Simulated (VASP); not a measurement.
# MgCd3 (P1) in VASP: single point with r2SCAN

Aim: the single point of MgCd3 with r2SCAN.

All numbers are computed with VASP 6.6.1; they aren't measurements. Logs are shortened: lines on timing, memory, paths and dates and some standing lists are left out, and cuts for length are marked.

### 1 The cell of the first run

The typed cell holds 8 atoms: a = 6.312 Å, b = 6.358 Å, c = 4.872 Å, α = 88.70°, β = 89.04°, γ = 119.36°.

### 2 Single point, r2SCAN

POSCAR reads:

```
MgCd3
1.0
    6.3116190000      0.0220660000      0.0512160000
   -3.1367000000      5.5294680000      0.0698980000
    0.0414500000      0.0892520000      4.8709920000
Mg Cd
2 6
Direct
    0.3054990000      0.6341660000      0.2785290000
    0.7024480000      0.3391800000      0.7837220000
    0.8394020000      0.6712900000      0.2564350000
    0.1611490000      0.8384150000      0.7787510000
    0.3128330000      0.1742010000      0.2568840000
    0.1681690000      0.3261530000      0.7385960000
    0.8317220000      0.1637930000      0.2541670000
    0.6593790000      0.8292970000      0.7441110000
```

INCAR.step1 reads:

```
  PREC = Accurate
  ENCUT = 520
  ISMEAR = -1
  SIGMA = 0.1
  LREAL = F
  LASPH = T
  NELM = 80
  NBANDS = 48
  GGA = PE
  ALGO = Normal
  EDIFF = 1E-4
  LWAVE = T
  LCHARG = F
```

INCAR.step2 reads:

```
  PREC = Accurate
  ENCUT = 520
  EDIFF = 1E-6
  ISMEAR = -1
  SIGMA = 0.1
  LREAL = F
  LASPH = T
  NELM = 80
  ALGO = Normal
  ISIF = 2
  LWAVE = F
  LCHARG = F
  METAGGA = R2SCAN
  LMIXTAU = T
  NBANDS = 48
  ISTART = 1
```

KPOINTS reads:

```
Automatic mesh
0
Gamma
  4 3 4
  0 0 0.5
```

Potentials or basis: VASP PAW PBE potentials, release 64 (Mg, Cd).

Run with:

```
$ cat potpaw_PBE.64/Mg/POTCAR potpaw_PBE.64/Cd/POTCAR > POTCAR
$ cp INCAR.step1 INCAR
$ mpirun -np 1 vasp_std > vasp.out
$ cp INCAR.step2 INCAR
$ mpirun -np 1 vasp_std > vasp.out
```

OUTCAR:

```text
PREC = Accurate
   ENCUT = 520
   EDIFF = 1E-6
   ISMEAR = -1
   LREAL = F
   LASPH = T
   NELM = 80
   ISIF = 2
   METAGGA = R2SCAN
   ISTART = 1

 ion  position               nearest neighbor table
   1  0.305  0.634  0.279-   6 2.77   5 2.95   7 3.03   8 3.04   3 3.07   4 3.09   4 3.11   6 3.19
                             8 3.20   3 3.26   7 3.37   5 3.41
   2  0.702  0.339  0.784-   7 2.83   6 2.99   3 3.00   4 3.07   7 3.09   5 3.10   3 3.11   8 3.13
                             8 3.26   4 3.34   6 3.34   5 3.40
   3  0.839  0.671  0.256-   4 2.88   2 3.00   8 3.01   1 3.07   8 3.10   2 3.11   5 3.13   4 3.15
                             7 3.15   7 3.20   1 3.26   5 3.28
   4  0.161  0.838  0.779-   3 2.88   5 3.03   2 3.07   6 3.08   1 3.09   5 3.10   1 3.11   8 3.15
                             3 3.15   8 3.18   6 3.29   2 3.34
   5  0.313  0.174  0.257-   6 2.86   1 2.95   6 3.00   7 3.01   4 3.03   4 3.10   2 3.10   3 3.13
                             3 3.28   7 3.31   2 3.40   1 3.41
   6  0.168  0.326  0.739-   1 2.77   5 2.86   2 2.99   5 3.00   7 3.05   7 3.07   4 3.08   8 3.18
                             1 3.19   8 3.22   4 3.29   2 3.34
   7  0.832  0.164  0.254-   2 2.83   8 2.97   5 3.01   1 3.03   6 3.05   6 3.07   2 3.09   8 3.15
                             3 3.15   3 3.20   5 3.31   1 3.37
   8  0.659  0.829  0.744-   7 2.97   3 3.01   1 3.04   3 3.10   2 3.13   4 3.15   7 3.15   4 3.18
                             6 3.18   1 3.20   6 3.22   2 3.26

  LATTYP: Found a triclinic cell.
 ALAT       =     7.9088415041
 B/A-ratio  =     1.3827936019
 C/A-ratio  =     0.6160176489
 COS(alpha) =     0.0035831156
 COS(beta)  =     0.6027024329
 COS(gamma) =     0.6902561524

  Lattice vectors:

 A1 = (   6.2701690000,  -0.0671860000,  -4.8197760000)
 A2 = (   9.4483190000,  -5.5074020000,  -0.0186820000)
 A3 = (  -0.0414500000,  -0.0892520000,  -4.8709920000)

Analysis of symmetry for initial positions (statically):
=====================================================================
 Subroutine PRICEL returns:
 Original cell was already a primitive cell.

 Routine SETGRP: Setting up the symmetry group for a
 triclinic supercell.

 Subroutine GETGRP returns: Found  1 space group operations
 (whereof  1 operations were pure point group operations)
 out of a pool of  2 trial point group operations.

The static configuration has the point symmetry C_1 .

Analysis of symmetry for dynamics (positions and initial velocities):
=====================================================================
[... 120 lines left out ...]
   NELM   =     80;   NELMIN=  2; NELMDL=  0     # of ELM steps
   EDIFF  = 0.1E-05   stopping-criterion for ELM
   LREAL  =      F    real-space projection
[... 7 lines left out ...]
   TEBEG  =    0.0;   TEEND  =   0.0 temperature during run
   PSTRESS=    0.0 pullay stress
   NELECT =      76.0000    total number of electrons
   NUPDOWN=      -1.0000    fix difference up-down
   EMIN   =  10.00;   EMAX   =-10.00  energy-range for DOS
   EFERMI =   0.00;   METHOD = LEGACY
   ISMEAR =    -1;   SIGMA  =   0.10  broadening in eV -4-tet -1-fermi 0-gaus
   EFERMI_NEDOS =   21; number of points for ismear=-14 and -15
   IALGO  =     38    algorithm
   IMIX   =      4    mixing-type and parameters
     AMIX     =   0.40;   BMIX     =  1.00
     AMIX_MAG =   1.60;   BMIX_MAG =  1.00
  volume/ion in A,a.u.               =      21.28       143.63
  Fermi-wavevector in a.u.,A,eV,Ry     =   1.251126  2.364285 21.297411  1.565316
  Thomas-Fermi vector in A             =   2.385088
   LORBIT       =      0    0 simple, 1 ext, 2 COOP (PROOUT), +10 PAW based schemes
   METAGGA = R2SCAN    functional components
   LHFCALC =     F    Hartree Fock is set to
   AEXX    =    0.0000 exact exchange contribution
   IVDW    =     0    specifies the selected vdW correction
   LEPSILON=     F    determine dielectric tensor
   LRPA    =     F    only Hartree local field effects (RPA)
 non-spin polarized calculation
  energy-cutoff  :      520.00
  volume of cell :      170.27
 maximum number of plane-waves:      4600
 NGX is ok and might be reduce to    48
   NGX = 23   NGY = 23   NGZ = 19

 number of electron      76.0000006 magnetization

 Free energy of the ion-electron system (eV)
  ---------------------------------------------------
  ext. energy  EPLUGINS =         0.00000000
  ---------------------------------------------------
  free energy    TOTEN  =      -129.14014556 eV

  energy without entropy =     -129.05618882  energy(sigma->0) =     -129.09816719

 E-fermi :   3.0096     XC(G=0): -11.3088

 val. band max:        2.9914880716   @ k =  -0.2500   0.0000   0.3750
 cond. band min:       3.0549373892   @ k =  -0.2500   0.0000   0.1250
 fundamental gap:      0.0634493176
 Fermi energy:         3.0096262908

 k-point     1 :       0.0000    0.0000    0.1250
  band No.  band energies     occupation
      1      -7.1832      2.00000
      2      -7.0878      2.00000
      3      -7.0530      2.00000
      4      -7.0124      2.00000
      5      -6.9163      2.00000
      6      -6.8818      2.00000
[... 1213 lines left out ...]
     47       8.7795      0.00000
     48       8.9093      0.00000

------------------------ aborting loop because EDIFF is reached ----------------------------------------

  FORCE on cell =-STRESS in cart. coord.  units (eV):
  Direction    XX          YY          ZZ          XY          YZ          ZX
  --------------------------------------------------------------------------------------
  -------------------------------------------------------------------------------------
  Total        0.1518781      0.5273827      1.0862621     -1.6341776     -0.8526460      0.3777918
  in kB        1.4291260      4.9625084     10.2213902    -15.3771056     -8.0231348      3.5549035
  external PRESSURE =       5.5376748 kB  Pullay stress =       0.0000000 kB

 VOLUME and BASIS-vectors are now :
 -----------------------------------------------------------------------------
  energy-cutoff  :      520.00
  volume of cell :      170.27
      direct lattice vectors                 reciprocal lattice vectors
     6.311619000  0.022066000  0.051216000     0.158148442  0.089750630 -0.002990289
    -3.136700000  5.529468000  0.069898000    -0.000604410  0.180548115 -0.003303070
     0.041450000  0.089252000  4.870992000    -0.001654177 -0.003534520  0.205375831

 POSITION                                       TOTAL-FORCE (eV/Angst)
 -----------------------------------------------------------------------------------
     -0.04945      3.53820      1.41669         0.018645      0.666520     -0.473273
      3.40216      1.96093      3.87719        -0.513954      0.000453     -0.408713
      3.20298      3.75329      1.33901        -0.229460     -0.180311      0.235245
     -1.58047      4.70905      3.86015         0.334064      0.054889     -0.285371
      1.43871      0.99307      1.27948         0.708416     -0.190733     -0.055392
      0.06899      1.87308      3.62911         0.103013      0.001630      0.644871
      4.74628      0.94673      1.29209        -0.299132     -0.223317      0.100188
      1.59134      4.66653      3.71630        -0.121592     -0.129129      0.242445
 -----------------------------------------------------------------------------------
    total drift:                               -0.000370      0.000244      0.001737

  FREE ENERGIE OF THE ION-ELECTRON SYSTEM (eV)
  ---------------------------------------------------
  free  energy   TOTEN  =      -129.1401455552 eV

  energy  without entropy=     -129.0561888162  energy(sigma->0) =     -129.09816719
```

OUTCAR.step1:

```text
PREC = Accurate
   ENCUT = 520
   ISMEAR = -1
   LREAL = F
   LASPH = T
[... 1477 lines left out ...]
      1.43871      0.99307      1.27948         0.763985     -0.171072     -0.068476
      0.06899      1.87308      3.62911         0.088114      0.049757      0.642095
      4.74628      0.94673      1.29209        -0.352766     -0.209474      0.084935
      1.59134      4.66653      3.71630        -0.154023     -0.145725      0.259696
 -----------------------------------------------------------------------------------
    total drift:                               -0.001094      0.001099     -0.000752

  FREE ENERGIE OF THE ION-ELECTRON SYSTEM (eV)
  ---------------------------------------------------
  free  energy   TOTEN  =        -7.7522256289 eV

  energy  without entropy=       -7.6596858644  energy(sigma->0) =       -7.70595575
```

OSZICAR.step1:

```text
N       E                     dE             d eps       ncg     rms          rms(c)
DAV:   1     0.581960428484E+03    0.58196E+03   -0.38614E+04  2304   0.153E+03
DAV:   2     0.114894144246E+02   -0.57047E+03   -0.55370E+03  2416   0.405E+02
DAV:   3    -0.815266232014E+01   -0.19642E+02   -0.19474E+02  2656   0.837E+01
DAV:   4    -0.823656441063E+01   -0.83902E-01   -0.83797E-01  2368   0.475E+00
DAV:   5    -0.823692431828E+01   -0.35991E-03   -0.35990E-03  2624   0.299E-01    0.744E+00
DAV:   6    -0.778366489208E+01    0.45326E+00   -0.14204E+00  2592   0.899E+00    0.622E+00
DAV:   7    -0.775752222983E+01    0.26143E-01   -0.10561E-01  2432   0.177E+00    0.341E+00
DAV:   8    -0.775219497009E+01    0.53273E-02   -0.14588E-02  2408   0.851E-01    0.176E-01
DAV:   9    -0.775222562888E+01   -0.30659E-04   -0.56374E-04  2608   0.145E-01
   1 F= -.77522256E+01 E0= -.77059557E+01  d E =-.925398E-01
```

Wall time 10 min (1 thread of Intel Xeon Platinum 8259CL at 2.50GHz (Skylake/Cascade Lake), shared host); peak memory 0.38 GiB.

Results:

* Free energy: -129.1401 eV
* Pressure: 0.6 GPa
* Largest force: 0.818 eV/Å
* Band gap on the k mesh: zero (bands 38 and 39 overlap by 1.58 eV)

Forces on the atoms (eV/Å):
```
Mg   0.019  0.667 -0.473
Mg  -0.514  0.000 -0.409
Cd  -0.229 -0.180  0.235
Cd   0.334  0.055 -0.285
Cd   0.708 -0.191 -0.055
Cd   0.103  0.002  0.645
Cd  -0.299 -0.223  0.100
Cd  -0.122 -0.129  0.242
```

Levels at points of the mesh, in eV from the Fermi level:
| k point | band 34 | band 35 | band 36 | band 37 | band 38 | band 39 | band 40 | band 41 | band 42 | band 43 |
| --- | --- | --- | --- | --- | --- | --- | --- | --- | --- | --- |
| (0.00, 0.00, 0.12) | -3.06 | -2.98 | -2.86 | -2.64 | -2.04 | 1.00 | 1.74 | 2.06 | 2.61 | 2.81 |

Caveat: the PAW data sets were made with another functional, which shifts forces and pressure a little.

The gap in the log of VASP goes by the Fermi energy; the results here count the filled bands.